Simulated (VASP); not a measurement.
Computed with LDA (Ceperley-Alder, Perdew-Zunger), VASP's LDA PAW potentials (set 64) (plane waves; VASP 6.6.1).

Input for VASP

**INCAR**
```
# general
SYSTEM   =  Ti3Al
PREC     =  Accurate
ENCUT    =  400
LREAL    =  .FALSE.
LASPH    =  .TRUE.   # aspherical one-centre terms

# electronic loop
EDIFF    =  1E-7
NELM     =  100   # most electronic steps
ALGO     =  Normal   # blocked Davidson
LMAXMIX  =  4   # l cut-off of mixed one-centre charges

# smearing
ISMEAR   =  -5   # tetrahedra, Bloechl

# spin
ISPIN    =  2   # spin-polarised

# ions
ISIF     =  2

# output
LWAVE    =  .FALSE.
LCHARG   =  .TRUE.
LORBIT   =  11
NEDOS    =  601
```

### KPOINTS
```
K-points
0
gamma
10 10 10
0 0 0
```

File POSCAR:
```
Ti3Al
1.0
  0.0000000000   3.1446785575   3.1446785575
  3.1446785575   0.0000000000   3.1446785575
  3.1446785575   3.1446785575   0.0000000000
Ti Al
3 1
Cart
  4.7170178362   4.7170178362   4.7170178362
  1.5723392787   1.5723392787   1.5723392787
  0.0000000000   0.0000000000   0.0000000000
  3.1446785575   3.1446785575   3.1446785575
```

POTCAR, in this order: Ti_sv Al (LDA.64 set). Program: vasp_std. The INCAR's line for the spin-polarised start is left out here.

What VASP printed:

OSZICAR:
```
       N       E                     dE             d eps       ncg     rms          rms(c)
DAV:   1     0.400561461514E+03    0.40056E+03   -0.17381E+04  4324   0.167E+03
DAV:   2     0.141323215776E+02   -0.38643E+03   -0.38411E+03  4359   0.516E+02
DAV:   3    -0.303324054393E+02   -0.44465E+02   -0.44097E+02  8570   0.151E+02
DAV:   4    -0.338837124867E+02   -0.35513E+01   -0.35322E+01  6167   0.351E+01
DAV:   5    -0.340767354455E+02   -0.19302E+00   -0.19267E+00  6870   0.766E+00    0.162E+01
DAV:   6    -0.303907844343E+02    0.36860E+01   -0.22167E+01  5646   0.409E+01    0.438E+00
DAV:   7    -0.306018641977E+02   -0.21108E+00   -0.38379E+00  7097   0.209E+01    0.446E+00
DAV:   8    -0.304300964542E+02    0.17177E+00   -0.18108E+00  5793   0.102E+01    0.255E+00
DAV:   9    -0.304405345026E+02   -0.10438E-01   -0.26355E-01  5200   0.486E+00    0.840E-01
DAV:  10    -0.304413950482E+02   -0.86055E-03   -0.24412E-02  6264   0.132E+00    0.275E-01
DAV:  11    -0.304412703626E+02    0.12469E-03   -0.31726E-03  6510   0.511E-01    0.192E-01
DAV:  12    -0.304414683253E+02   -0.19796E-03   -0.10565E-03  5717   0.242E-01    0.566E-02
DAV:  13    -0.304414577768E+02    0.10548E-04   -0.16152E-04  6434   0.983E-02    0.186E-02
DAV:  14    -0.304414587787E+02   -0.10019E-05   -0.68618E-06  5859   0.270E-02    0.135E-02
DAV:  15    -0.304414561459E+02    0.26328E-05   -0.44563E-06  5675   0.222E-02    0.281E-03
DAV:  16    -0.304414547932E+02    0.13527E-05   -0.83625E-07  6055   0.740E-03    0.142E-03
DAV:  17    -0.304414547471E+02    0.46165E-07   -0.46641E-08  3331   0.236E-03
   1 F= -.30441455E+02 E0= -.30441455E+02  d E =0.000000E+00  mag=     0.9877
```

OUTCAR:
```
------------------------ aborting loop because EDIFF is reached ----------------------------------------
  FORCE on cell =-STRESS in cart. coord.  units (eV):
  Direction    XX          YY          ZZ          XY          YZ          ZX
  --------------------------------------------------------------------------------------
  Total        0.0559783      0.0559783      0.0559783      0.0000000      0.0000000     -0.0000000
  in kB        1.4420203      1.4420203      1.4420203      0.0000000      0.0000000     -0.0000000
  external PRESSURE =       1.4420203 kB  Pullay stress =       0.0000000 kB
  volume of cell :       62.20
      direct lattice vectors                 reciprocal lattice vectors
     0.000000000  3.144678557  3.144678557    -0.158998763  0.158998763  0.158998763
     3.144678557  0.000000000  3.144678557     0.158998763 -0.158998763  0.158998763
     3.144678557  3.144678557  0.000000000     0.158998763  0.158998763 -0.158998763
 POSITION                                       TOTAL-FORCE (eV/Angst)
 -----------------------------------------------------------------------------------
      4.71702      4.71702      4.71702         0.000000      0.000000      0.000000
      1.57234      1.57234      1.57234        -0.000000     -0.000000     -0.000000
      0.00000      0.00000      0.00000         0.000000      0.000000     -0.000000
      3.14468      3.14468      3.14468         0.000000      0.000000     -0.000000
 -----------------------------------------------------------------------------------
    total drift:                                0.000000     -0.000000      0.000000
  FREE ENERGIE OF THE ION-ELECTRON SYSTEM (eV)
  ---------------------------------------------------
  free  energy   TOTEN  =       -30.4414547471 eV

  energy  without entropy=      -30.4414547471  energy(sigma->0) =      -30.44145475

 total charge

# of ion       s       p       d       tot
------------------------------------------
    1        2.228   6.142   1.997  10.367
    2        2.228   6.142   1.997  10.367
    3        2.270   6.100   2.066  10.435
    4        0.424   0.455   0.000   0.878
--------------------------------------------------
tot          7.148  18.838   6.061  32.047

 magnetization (x)

# of ion       s       p       d       tot
------------------------------------------
    1        0.001   0.020   0.097   0.119
    2        0.001   0.020   0.097   0.119
    3        0.005   0.013   0.508   0.526
    4       -0.003  -0.004   0.000  -0.006
--------------------------------------------------
tot          0.003   0.050   0.703   0.756
```
(Selected blocks of OUTCAR.)

The run has a spin-polarised start. For a metal the tetrahedron method with Blöchl corrections gives inexact stress and forces.

The structure comes from a computed database's Ti3Al entry (Fm-3m); how it stands against other phases isn't given here. It was relaxed first, which changed the volume by -8 %.
